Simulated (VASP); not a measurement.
OSZICAR of a VASP run on BaS3 (sg113):

**OSZICAR**
```
...
RMM:  13    -0.224297646611E+00   -0.19097E-07   -0.29519E-07  8408   0.128E-04    0.141E-06
RMM:  14    -0.224297655486E+00   -0.88757E-08   -0.22129E-07  8140   0.123E-04    0.114E-06
RMM:  15    -0.224297656976E+00   -0.14899E-08   -0.31019E-07  7600   0.121E-04    0.425E-07
RMM:  16    -0.224297658825E+00   -0.18487E-08   -0.27000E-07  6952   0.119E-04    0.317E-07
RMM:  17    -0.224297659042E+00   -0.21683E-09   -0.27952E-07  6777   0.118E-04    0.137E-07
RMM:  18    -0.224297660714E+00   -0.16725E-08   -0.25787E-07  6646   0.118E-04    0.150E-07
RMM:  19    -0.224297662158E+00   -0.14438E-08   -0.27162E-07  6809   0.117E-04    0.810E-08
 Linear response progress:
  Degree of freedom:   2/  6
       N       E                     dE             d eps       ncg     rms          rms(c)
RMM:   1    -0.189599612701E+00   -0.18960E+00    0.17759E-01  5418   0.189E+00
RMM:   2    -0.196550510737E+00   -0.69509E-02   -0.30507E-02  5419   0.451E-01    0.939E-02
RMM:   3    -0.197341355988E+00   -0.79085E-03   -0.10793E-03  5423   0.117E-01    0.598E-02
RMM:   4    -0.197708843709E+00   -0.36749E-03   -0.18214E-04  5262   0.576E-02    0.131E-02
RMM:   5    -0.197838674068E+00   -0.12983E-03   -0.18640E-05  6013   0.140E-02    0.549E-03
RMM:   6    -0.197917493117E+00   -0.78819E-04   -0.21798E-06  5740   0.574E-03    0.125E-03
RMM:   7    -0.197914570668E+00    0.29224E-05   -0.13202E-06  6338   0.200E-03    0.486E-04
RMM:   8    -0.197916722763E+00   -0.21521E-05    0.38358E-07  5996   0.956E-04    0.111E-04
RMM:   9    -0.197916039720E+00    0.68304E-06    0.13666E-07  6658   0.422E-04    0.530E-05
RMM:  10    -0.197915960506E+00    0.79214E-07   -0.39401E-07  6406   0.256E-04    0.269E-05
RMM:  11    -0.197916132581E+00   -0.17207E-06   -0.24132E-08  6219   0.207E-04    0.117E-05
RMM:  12    -0.197916150323E+00   -0.17743E-07   -0.42030E-08  6390   0.180E-04    0.532E-06
RMM:  13    -0.197916202325E+00   -0.52002E-07   -0.11180E-07  6349   0.167E-04    0.103E-06
RMM:  14    -0.197916199639E+00    0.26863E-08   -0.14468E-07  6252   0.160E-04    0.105E-06
RMM:  15    -0.197916195112E+00    0.45270E-08   -0.15910E-07  5417   0.157E-04    0.696E-07
RMM:  16    -0.197916202005E+00   -0.68931E-08   -0.11613E-07  5491   0.156E-04    0.536E-07
RMM:  17    -0.197916200910E+00    0.10948E-08   -0.12914E-07  4755   0.154E-04    0.294E-07
RMM:  18    -0.197916202475E+00   -0.15645E-08   -0.11532E-07  4831   0.154E-04    0.241E-07
RMM:  19    -0.197916203501E+00   -0.10260E-08   -0.12226E-07  4886   0.153E-04    0.134E-07
RMM:  20    -0.197916203035E+00    0.46590E-09   -0.11616E-07  4760   0.153E-04    0.157E-07
RMM:  21    -0.197916204407E+00   -0.13715E-08   -0.12546E-07  5148   0.153E-04    0.795E-08
 Linear response progress:
  Degree of freedom:   3/  6
       N       E                     dE             d eps       ncg     rms          rms(c)
RMM:   1    -0.122004849887E+00   -0.12200E+00    0.92944E-03  8263   0.149E+00
RMM:   2    -0.114973174357E+00    0.70317E-02   -0.90209E-03  5504   0.377E-01    0.352E-01
RMM:   3    -0.115068665265E+00   -0.95491E-04   -0.10711E-03  6213   0.962E-02    0.188E-01
RMM:   4    -0.115396561673E+00   -0.32790E-03   -0.21494E-04  6464   0.511E-02    0.392E-02
RMM:   5    -0.115456966695E+00   -0.60405E-04   -0.23342E-05  7041   0.154E-02    0.904E-03
RMM:   6    -0.115449571954E+00    0.73947E-05   -0.51492E-06  7114   0.694E-03    0.316E-03
RMM:   7    -0.115453790462E+00   -0.42185E-05   -0.22158E-06  7605   0.247E-03    0.113E-03
RMM:   8    -0.115456726225E+00   -0.29358E-05   -0.10771E-06  7326   0.105E-03    0.363E-04
RMM:   9    -0.115457169312E+00   -0.44309E-06    0.43167E-07  7746   0.495E-04    0.117E-04
RMM:  10    -0.115457221223E+00   -0.51911E-07    0.34512E-07  8083   0.260E-04    0.334E-05
RMM:  11    -0.115457473165E+00   -0.25194E-06   -0.13959E-06  7977   0.166E-04    0.188E-05
RMM:  12    -0.115457431587E+00    0.41578E-07   -0.15532E-07  8532   0.122E-04    0.583E-06
RMM:  13    -0.115457442690E+00   -0.11103E-07   -0.60764E-07  8368   0.107E-04    0.204E-06
RMM:  14    -0.115457440138E+00    0.25523E-08   -0.49293E-07  8410   0.103E-04    0.575E-07
RMM:  15    -0.115457440294E+00   -0.15613E-09   -0.49803E-07  7167   0.101E-04    0.294E-07
RMM:  16    -0.115457439066E+00    0.12279E-08   -0.48765E-07  6123   0.101E-04    0.850E-08
 Linear response progress:
  Degree of freedom:   4/  6
       N       E                     dE             d eps       ncg     rms          rms(c)
RMM:   1    -0.111506443522E+00   -0.11151E+00   -0.23731E-02  3917   0.140E+00
RMM:   2    -0.103346871848E+00    0.81596E-02   -0.70522E-03  2941   0.317E-01    0.351E-01
RMM:   3    -0.103082171576E+00    0.26470E-03   -0.56899E-04  3209   0.885E-02    0.190E-01
RMM:   4    -0.103066324310E+00    0.15847E-04   -0.11205E-05  3258   0.456E-02    0.504E-02
RMM:   5    -0.103082394550E+00   -0.16070E-04    0.69694E-05  3532   0.139E-02    0.948E-03
RMM:   6    -0.103086495524E+00   -0.41010E-05   -0.61473E-06  3519   0.614E-03    0.294E-03
RMM:   7    -0.103091391259E+00   -0.48957E-05   -0.57098E-06  3823   0.201E-03    0.109E-03
RMM:   8    -0.103091115254E+00    0.27600E-06    0.24617E-06  3868   0.744E-04    0.253E-04
RMM:   9    -0.103090756290E+00    0.35896E-06    0.17994E-06  4008   0.339E-04    0.118E-04
RMM:  10    -0.103090671983E+00    0.84307E-07    0.88645E-07  3786   0.228E-04    0.383E-05
RMM:  11    -0.103090692043E+00   -0.20060E-07    0.50688E-07  4206   0.144E-04    0.145E-05
RMM:  12    -0.103090756924E+00   -0.64881E-07    0.76018E-07  3981   0.121E-04    0.973E-06
RMM:  13    -0.103090754911E+00    0.20133E-08    0.83652E-07  4309   0.106E-04    0.273E-06
RMM:  14    -0.103090749605E+00    0.53058E-08    0.97316E-07  4253   0.101E-04    0.105E-06
RMM:  15    -0.103090748970E+00    0.63510E-09    0.10321E-06  3827   0.100E-04    0.495E-07
RMM:  16    -0.103090750280E+00   -0.13098E-08    0.91149E-07  3386   0.996E-05    0.296E-07
RMM:  17    -0.103090751212E+00   -0.93189E-09    0.82949E-07  3259   0.996E-05    0.113E-07
RMM:  18    -0.103090751754E+00   -0.54264E-09    0.86701E-07  3076   0.995E-05    0.679E-08
 Linear response progress:
  Degree of freedom:   5/  6
       N       E                     dE             d eps       ncg     rms          rms(c)
RMM:   1    -0.124192964066E+00   -0.12419E+00   -0.50082E-02  7808   0.148E+00
RMM:   2    -0.115620445208E+00    0.85725E-02   -0.93129E-03  5586   0.384E-01    0.276E-01
RMM:   3    -0.115925335813E+00   -0.30489E-03   -0.10360E-03  6330   0.977E-02    0.148E-01
RMM:   4    -0.116336855996E+00   -0.41152E-03   -0.43940E-04  6499   0.577E-02    0.307E-02
RMM:   5    -0.116314675678E+00    0.22180E-04   -0.73985E-05  6993   0.176E-02    0.119E-02
RMM:   6    -0.116286344439E+00    0.28331E-04   -0.23709E-05  7349   0.763E-03    0.480E-03
RMM:   7    -0.116297611282E+00   -0.11267E-04   -0.31393E-05  7806   0.299E-03    0.155E-03
RMM:   8    -0.116297237493E+00    0.37379E-06   -0.74315E-07  7880   0.138E-03    0.563E-04
RMM:   9    -0.116299285829E+00   -0.20483E-05   -0.10423E-05  8201   0.669E-04    0.173E-04
RMM:  10    -0.116299149180E+00    0.13665E-06    0.10544E-06  8574   0.313E-04    0.662E-05
RMM:  11    -0.116299110397E+00    0.38783E-07   -0.37776E-06  8114   0.182E-04    0.196E-05
RMM:  12    -0.116298982556E+00    0.12784E-06   -0.14336E-06  8799   0.124E-04    0.103E-05
RMM:  13    -0.116298950797E+00    0.31760E-07   -0.10913E-06  8764   0.104E-04    0.361E-06
RMM:  14    -0.116298925655E+00    0.25142E-07   -0.36872E-07  8346   0.987E-05    0.130E-06
RMM:  15    -0.116298899966E+00    0.25688E-07   -0.18607E-07  8281   0.959E-05    0.700E-07
RMM:  16    -0.116298887639E+00    0.12327E-07   -0.13201E-07  6761   0.950E-05    0.421E-07
RMM:  17    -0.116298882267E+00    0.53726E-08   -0.33669E-08  6656   0.949E-05    0.146E-07
 Linear response progress:
  Degree of freedom:   6/  6
       N       E                     dE             d eps       ncg     rms          rms(c)
RMM:   1    -0.116069745579E+00   -0.11607E+00   -0.51736E-02  4750   0.144E+00
RMM:   2    -0.108271113245E+00    0.77986E-02   -0.96498E-03  3626   0.369E-01    0.266E-01
RMM:   3    -0.108543853183E+00   -0.27274E-03   -0.78900E-04  4082   0.934E-02    0.139E-01
RMM:   4    -0.109018570269E+00   -0.47472E-03   -0.21394E-04  4314   0.533E-02    0.288E-02
RMM:   5    -0.109068051205E+00   -0.49481E-04   -0.38012E-05  4584   0.172E-02    0.104E-02
RMM:   6    -0.109060441674E+00    0.76095E-05   -0.10408E-05  4867   0.568E-03    0.553E-03
RMM:   7    -0.109066494733E+00   -0.60531E-05   -0.10221E-05  4698   0.278E-03    0.174E-03
RMM:   8    -0.109071752413E+00   -0.52577E-05   -0.94367E-06  5166   0.131E-03    0.452E-04
RMM:   9    -0.109072567211E+00   -0.81480E-06    0.84609E-06  5216   0.570E-04    0.154E-04
RMM:  10    -0.109073332960E+00   -0.76575E-06   -0.79521E-08  5389   0.296E-04    0.688E-05
RMM:  11    -0.109073029481E+00    0.30348E-06    0.10526E-06  5751   0.153E-04    0.277E-05
RMM:  12    -0.109072983507E+00    0.45975E-07   -0.12812E-06  5513   0.107E-04    0.882E-06
RMM:  13    -0.109073023454E+00   -0.39947E-07   -0.35087E-07  5746   0.919E-05    0.353E-06
RMM:  14    -0.109073035520E+00   -0.12066E-07   -0.73406E-08  5611   0.869E-05    0.107E-06
RMM:  15    -0.109073035452E+00    0.67766E-10   -0.43991E-08  5091   0.852E-05    0.548E-07
 Linear response finished
```

Task: Which electronic solver shows in the log?

Result: It is RMM-DIIS. These are linear-response steps, which VASP solves this way here although the INCAR had ALGO = Normal, so the RMM lines don't point to ALGO = Fast or VeryFast.

Task: Did the linear-response steps converge?

Result: Yes. For each degree of freedom shown, the last change in energy (dE) is below EDIFF. The E column holds the response energy of each perturbation, not the crystal's total energy. The run had EDIFF = 1E-8, NELM = 100 (PBE GGA, plane waves, VASP's PBE PAW potentials (set 64)).

The compound is BaS3 in the sg113 structure. It was relaxed first.
